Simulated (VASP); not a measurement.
# ThSi (Pm-3m) in VASP: notebook

The runs below take ThSi through single point, with PBE.

All numbers are computed with VASP 6.6.1; they aren't measurements. Logs are shortened: lines on timing, memory, paths and dates and some standing lists are left out, and cuts for length are marked.

### 1 The structure

Symmetry: Pm-3m, No. 221, cubic system. Conventional cell: a = 3.633 Å, b = 3.633 Å, c = 3.633 Å, α = 90.00°, β = 90.00°, γ = 90.00°. Th (site symmetry m-3m) has 8 Si at 3.15 Å as nearest neighbours. Around Si (site symmetry m-3m) lie 8 Th at 3.15 Å.

The cell comes from a database or a generator and needn't be the stable form of this composition.

### 2 Single point, PBE

INCAR reads:

```
SYSTEM = ThSi
PREC     = Accurate       ! precision mode
ENCUT    = 520            ! plane-wave cutoff, eV
EDIFF    = 1E-7           ! SCF threshold, eV
ISMEAR   = 0              ! smearing method
SIGMA    = 0.05           ! smearing width, eV
LREAL    = .FALSE.        ! projectors in reciprocal space
LASPH    = .TRUE.         ! aspherical terms in the spheres
NELM     = 100            ! most SCF steps
ALGO     = Fast           ! electronic algorithm
ISIF     = 2              ! what is computed and relaxed
LWAVE    = .FALSE.        ! write WAVECAR
LCHARG   = .FALSE.        ! write CHGCAR
GGA      = PE             ! functional
NBANDS   = 15             ! bands
```

KPOINTS reads:

```
regular mesh
0
G
  10 10 10
  0 0 0
```

POSCAR reads:

```
ThSi
1.0
    3.6330919109      0.0000000000      0.0000000000
    0.0000000000      3.6330919109      0.0000000000
    0.0000000000      0.0000000000      3.6330919109
Th Si
1 1
Direct
    0.0000000000      0.0000000000      0.0000000000
    0.5000000000      0.5000000000      0.5000000000
```

Potentials or basis: VASP PAW PBE potentials, release 64 (Th, Si).

On the command line:

```bash
$ cat potpaw_PBE.64/Th/POTCAR potpaw_PBE.64/Si/POTCAR > POTCAR
$ mpirun -np 1 vasp_std > vasp.out
```

OUTCAR:

```text
SYSTEM = ThSi
   PREC = Accurate
   ENCUT = 520
   EDIFF = 1E-7
   ISMEAR = 0
   LREAL = .FALSE.
   LASPH = .TRUE.
   NELM = 100
   ISIF = 2
   GGA = PE

 ion  position               nearest neighbor table
   1  0.000  0.000  0.000-   2 3.15   2 3.15   2 3.15   2 3.15   2 3.15   2 3.15   2 3.15   2 3.15

   2  0.500  0.500  0.500-   1 3.15   1 3.15   1 3.15   1 3.15   1 3.15   1 3.15   1 3.15   1 3.15

  LATTYP: Found a simple cubic cell.
 ALAT       =     3.6330919109

  Lattice vectors:

 A1 = (   3.6330919109,   0.0000000000,   0.0000000000)
 A2 = (   0.0000000000,   3.6330919109,   0.0000000000)
 A3 = (   0.0000000000,   0.0000000000,   3.6330919109)

Analysis of symmetry for initial positions (statically):
=====================================================================
 Subroutine PRICEL returns:
 Original cell was already a primitive cell.

 Routine SETGRP: Setting up the symmetry group for a
 simple cubic supercell.

 Subroutine GETGRP returns: Found 48 space group operations
 (whereof 48 operations were pure point group operations)
 out of a pool of 48 trial point group operations.

The static configuration has the point symmetry O_h .

Analysis of symmetry for dynamics (positions and initial velocities):
=====================================================================
 Subroutine PRICEL returns:
 Original cell was already a primitive cell.

 Routine SETGRP: Setting up the symmetry group for a
 simple cubic supercell.

 Subroutine GETGRP returns: Found 48 space group operations
 (whereof 48 operations were pure point group operations)
 out of a pool of 48 trial point group operations.

The dynamic configuration has the point symmetry O_h .

 Subroutine INISYM returns: Found 48 space group operations
 (whereof 48 operations are pure point group operations),
 and found     1 'primitive' translations

----------------------------------------------------------------------------------------

                                     Primitive cell

  volume of cell :      47.9545

  direct lattice vectors                    reciprocal lattice vectors
     3.633091911  0.000000000  0.000000000     0.275247647  0.000000000  0.000000000
     0.000000000  3.633091911  0.000000000     0.000000000  0.275247647  0.000000000
     0.000000000  0.000000000  3.633091911     0.000000000  0.000000000  0.275247647

  length of vectors
     3.633091911  3.633091911  3.633091911     0.275247647  0.275247647  0.275247647

  position of ions in fractional coordinates (direct lattice)
     0.000000000  0.000000000  0.000000000
     0.500000000  0.500000000  0.500000000

  ion indices of the primitive-cell ions
   primitive index   ion index
                 1           1
                 2           2

----------------------------------------------------------------------------------------

 KPOINTS: regular mesh

Automatic generation of k-mesh.
 Grid dimensions read from file:
 generate k-points for:   10   10   10

 Generating k-lattice:

  Cartesian coordinates                     Fractional coordinates (reciprocal lattice)
     0.027524765  0.000000000  0.000000000     0.100000000  0.000000000  0.000000000
     0.000000000  0.027524765  0.000000000     0.000000000  0.100000000  0.000000000
     0.000000000  0.000000000  0.027524765     0.000000000  0.000000000  0.100000000

  Length of vectors
     0.027524765  0.027524765  0.027524765

  Shift w.r.t. Gamma in fractional coordinates (k-lattice)
     0.000000000  0.000000000  0.000000000

 Subroutine IBZKPT returns following result:
 ===========================================

 Found     56 irreducible k-points:

 Following reciprocal coordinates:
            Coordinates               Weight
  0.000000  0.000000  0.000000      1.000000
  0.100000  0.000000  0.000000      6.000000
  0.200000  0.000000  0.000000      6.000000
  0.300000  0.000000  0.000000      6.000000
  0.400000  0.000000  0.000000      6.000000
  0.500000  0.000000  0.000000      3.000000
[... 16 lines left out ...]
  0.200000  0.100000  0.100000     24.000000
  0.300000  0.100000  0.100000     24.000000
 [... further k-points ...]
   k-points           NKPTS =     56   k-points in BZ     NKDIM =     56   number of bands    NBANDS=     15
   number of dos      NEDOS =    301   number of ions     NIONS =      2
   total plane-waves  NPLWV =  21952
   dimension x,y,z NGX =    28 NGY =   28 NGZ =   28
   dimension x,y,z NGXF=    56 NGYF=   56 NGZF=   56
   ions per type =               1   1
   NGX,Y,Z   is equivalent  to a cutoff of  12.81, 12.81, 12.81 a.u.
   NGXF,Y,Z  is equivalent  to a cutoff of  25.62, 25.62, 25.62 a.u.
 SYSTEM =  ThSi
   PREC   = accura    normal or accurate (medium, high low for compatibility)
   ISTART =      0    job   : 0-new  1-cont  2-samecut
   ICHARG =      2    charge: 1-file 2-atom 10-const
   ISPIN  =      1    spin polarized calculation?
   LNONCOLLINEAR =      F non collinear calculations
   LSORBIT =      F    spin-orbit coupling
   LASPH  =      T    aspherical Exc in radial PAW
   ENCUT  =  520.0 eV  38.22 Ry    6.18 a.u.   6.76  6.76  6.76*2*pi/ulx,y,z
   NELM   =    100;   NELMIN=  2; NELMDL= -5     # of ELM steps
   EDIFF  = 0.1E-06   stopping-criterion for ELM
   LREAL  =      F    real-space projection
   EDIFFG = 0.1E-05   stopping-criterion for IOM
   NSW    =      0    number of steps for IOM
   IBRION =     -1    ionic relax: 0-MD 1-quasi-New 2-CG
   NFREE  =      0    steps in history (QN), initial steepest desc. (CG)
   ISIF   =      2    stress and relaxation
   ISYM   =      2    0-nonsym 1-usesym 2-fastsym
   POTIM  = 0.5000    time-step for ionic-motion
   TEBEG  =    0.0;   TEEND  =   0.0 temperature during run
   PSTRESS=    0.0 pullay stress
   NELECT =      16.0000    total number of electrons
   NUPDOWN=      -1.0000    fix difference up-down
   EMIN   =  10.00;   EMAX   =-10.00  energy-range for DOS
   EFERMI =   0.00;   METHOD = LEGACY
   ISMEAR =     0;   SIGMA  =   0.05  broadening in eV -4-tet -1-fermi 0-gaus
   EFERMI_NEDOS =   21; number of points for ismear=-14 and -15
   IALGO  =     68    algorithm
   IMIX   =      4    mixing-type and parameters
     AMIX     =   0.40;   BMIX     =  1.00
     AMIX_MAG =   1.60;   BMIX_MAG =  1.00
  volume/ion in A,a.u.               =      23.98       161.81
  Fermi-wavevector in a.u.,A,eV,Ry     =   1.135460  2.145708 17.541570  1.289269
  Thomas-Fermi vector in A             =   2.272165
   LORBIT       =      0    0 simple, 1 ext, 2 COOP (PROOUT), +10 PAW based schemes
   GGA     = PE    functional components
   LHFCALC =     F    Hartree Fock is set to
   AEXX    =    0.0000 exact exchange contribution
   IVDW    =     0    specifies the selected vdW correction
   LEPSILON=     F    determine dielectric tensor
   LRPA    =     F    only Hartree local field effects (RPA)
 non-spin polarized calculation
 RMM-DIIS sequential band-by-band and
 Gauss-broadening in eV      SIGMA  =   0.05
  energy-cutoff  :      520.00
  volume of cell :       47.95
 maximum number of plane-waves:      1328
 NGX is ok and might be reduce to    28
   NGX = 13   NGY = 13   NGZ = 13

 number of electron      15.9999997 magnetization

 Free energy of the ion-electron system (eV)
  ---------------------------------------------------
  ext. energy  EPLUGINS =         0.00000000
  ---------------------------------------------------
  free energy    TOTEN  =       -13.64676082 eV

  energy without entropy =      -13.64394715  energy(sigma->0) =      -13.64535398

 E-fermi :   7.9161     XC(G=0): -10.8604

 val. band max:        7.9010415921   @ k =   0.4000   0.2000   0.1000
 cond. band min:       7.9277836473   @ k =   0.5000   0.5000   0.1000
 fundamental gap:      0.0267420552
 Fermi energy:         7.9160619602

 k-point     1 :       0.0000    0.0000    0.0000
  band No.  band energies     occupation
      1     -31.5829      2.00000
      2      -9.0755      2.00000
      3      -9.0755      2.00000
      4      -9.0755      2.00000
      5      -1.1821      2.00000
      6       6.2218      2.00000
      7       6.2218      2.00000
      8       8.5601      0.00000
      9       8.5601      0.00000
     10       8.5601      0.00000
     11      10.0632      0.00000
     12      10.0632      0.00000
     13      10.0632      0.00000
     14      10.7515      0.00000
     15      12.5630      0.00000

 k-point     2 :       0.1000    0.0000    0.0000
  band No.  band energies     occupation
      1     -31.5767      2.00000
      2      -9.2222      2.00000
      3      -9.0625      2.00000
      4      -9.0625      2.00000
      5      -0.9827      2.00000
      6       6.2885      2.00000
      7       6.2942      2.00000
      8       8.2783      0.00000
      9       8.4588      0.00000
     10       8.4588      0.00000
     11       9.9819      0.00000
     12      10.0482      0.00000
     13      10.0482      0.00000
     14      10.6997      0.00000
     15      11.8138      0.00000

 k-point     3 :       0.2000    0.0000    0.0000
  band No.  band energies     occupation
      1     -31.5605      2.00000
      2      -9.5789      2.00000
      3      -9.0281      2.00000
      4      -9.0281      2.00000
      5      -0.4519      2.00000
      6       5.9473      2.00000
      7       6.5045      2.00000
      8       8.1667      0.00000
      9       8.1667      0.00000
     10       8.2558      0.00000
     11       9.7423      0.00000
     12      10.0264      0.00000
     13      10.0264      0.00000
     14      10.5820      0.00000
     15      11.3638      0.00000
[... 343 lines left out ...]
 k-point    23 :       0.2000    0.1000    0.1000
  band No.  band energies     occupation
      1     -31.5482      2.00000
      2      -9.5468      2.00000
      3      -9.1667      2.00000
      4      -9.1357      2.00000
      5      -0.1466      2.00000
      6       6.0265      2.00000
      7       6.5569      2.00000
      8       7.3960      2.00000
      9       8.0878      0.00000
     10       8.6526      0.00000
     11       9.8752      0.00000
     12       9.9189      0.00000
     13      10.1563      0.00000
     14      10.4765      0.00000
     15      11.2810      0.00000

 k-point    24 :       0.3000    0.1000    0.1000
  band No.  band energies     occupation
      1     -31.5281      2.00000
      2      -9.9344      2.00000
      3      -9.1184      2.00000
      4      -9.0902      2.00000
      5       0.4762      2.00000
      6       5.0129      2.00000
      7       6.6336      2.00000
      8       7.7652      1.99998
      9       7.7778      1.99991
     10       9.1050      0.00000
     11       9.7624      0.00000
     12       9.7777      0.00000
     13      10.1401      0.00000
     14      10.3891      0.00000
     15      11.1117      0.00000

 [... further k-points ...]

------------------------ aborting loop because EDIFF is reached ----------------------------------------

  FORCE on cell =-STRESS in cart. coord.  units (eV):
  Direction    XX          YY          ZZ          XY          YZ          ZX
  --------------------------------------------------------------------------------------
  -------------------------------------------------------------------------------------
  Total       -0.0117172     -0.0117172     -0.0117172      0.0000000      0.0000000      0.0000000
  in kB       -0.3914753     -0.3914753     -0.3914753      0.0000000      0.0000000      0.0000000
  external PRESSURE =      -0.3914753 kB  Pullay stress =       0.0000000 kB

 VOLUME and BASIS-vectors are now :
 -----------------------------------------------------------------------------
  energy-cutoff  :      520.00
  volume of cell :       47.95
      direct lattice vectors                 reciprocal lattice vectors
     3.633091911  0.000000000  0.000000000     0.275247647  0.000000000  0.000000000
     0.000000000  3.633091911  0.000000000     0.000000000  0.275247647  0.000000000
     0.000000000  0.000000000  3.633091911     0.000000000  0.000000000  0.275247647

 POSITION                                       TOTAL-FORCE (eV/Angst)
 -----------------------------------------------------------------------------------
      0.00000      0.00000      0.00000         0.000000      0.000000      0.000000
      1.81655      1.81655      1.81655         0.000000      0.000000      0.000000
 -----------------------------------------------------------------------------------
    total drift:                               -0.000000      0.000000     -0.000000

  FREE ENERGIE OF THE ION-ELECTRON SYSTEM (eV)
  ---------------------------------------------------
  free  energy   TOTEN  =       -13.6467608171 eV

  energy  without entropy=      -13.6439471456  energy(sigma->0) =      -13.64535398
```

Wall time 80 s (1 thread of Intel Xeon Platinum 8259CL at 2.50GHz (Skylake/Cascade Lake), shared host); peak memory 0.2 GiB.

What came out:

* Free energy: -13.6468 eV
* Pressure: 0.0 GPa
* Band gap on the k mesh: none (metal or under the smearing width)

Caveat: spin-orbit coupling is left out, which moves the levels of the heavy elements.

### 3 Single point, PBE

This run uses another cell than the first one, of 28.85 Å³/atom, 1.203 times its volume.

INCAR reads:

```
PREC = Accurate
ENCUT = 520
EDIFF = 1E-7
ISMEAR = 0
SIGMA = 0.05
LREAL = False
LASPH = True
NELM = 60
ALGO = Fast
ISIF = 2
LWAVE = False
LCHARG = False
GGA = PE
NBANDS = 15
```

KPOINTS reads:

```
regular mesh
0
Gamma
  6 6 6
```

POSCAR reads:

```
ThSi
1.0
    3.8642447510      0.0000000000      0.0000000000
    0.0000000000      3.8642447510      0.0000000000
    0.0000000000      0.0000000000      3.8642447510
Th Si
1 1
Direct
    0.0000000000      0.0000000000      0.0000000000
    0.5000000000      0.5000000000      0.5000000000
```

Potentials or basis: VASP PAW PBE potentials, release 64 (Th, Si).

On the command line:

```bash
$ cat potpaw_PBE.64/Th/POTCAR potpaw_PBE.64/Si/POTCAR > POTCAR
$ mpirun -np 1 vasp_std > vasp.out
```

Wall time 51 s (1 thread of Intel Xeon Platinum 8259CL at 2.50GHz (Skylake/Cascade Lake), shared host); peak memory 0.18 GiB.

It converged, with:

```
Free energy            : -13.2137 eV
Pressure               : -11.4 GPa
Band gap on the k mesh : none (metal or under the smearing width)
```

Levels at points of the mesh, in eV from the Fermi level:
```
           k point  band 5  band 6  band 7  band 8  band 9  band 10  band 11  band 12
(0.00, 0.00, 0.00)   -8.42   -1.24   -1.24    0.44    0.44     0.44     1.72     1.72
(0.50, 0.00, 0.00)   -6.43   -4.21   -0.42   -0.42   -0.35     0.89     1.47     1.71
(0.50, 0.50, 0.00)   -6.90   -1.40   -1.40   -1.02    0.51     1.58     1.58     1.66
(0.50, 0.50, 0.50)   -5.55   -3.34   -3.34   -3.34    1.71     1.71     1.71     2.26
```

Caveat: spin-orbit coupling is left out, which moves the levels of the heavy elements.

(Part 1 of 2 ends here.)
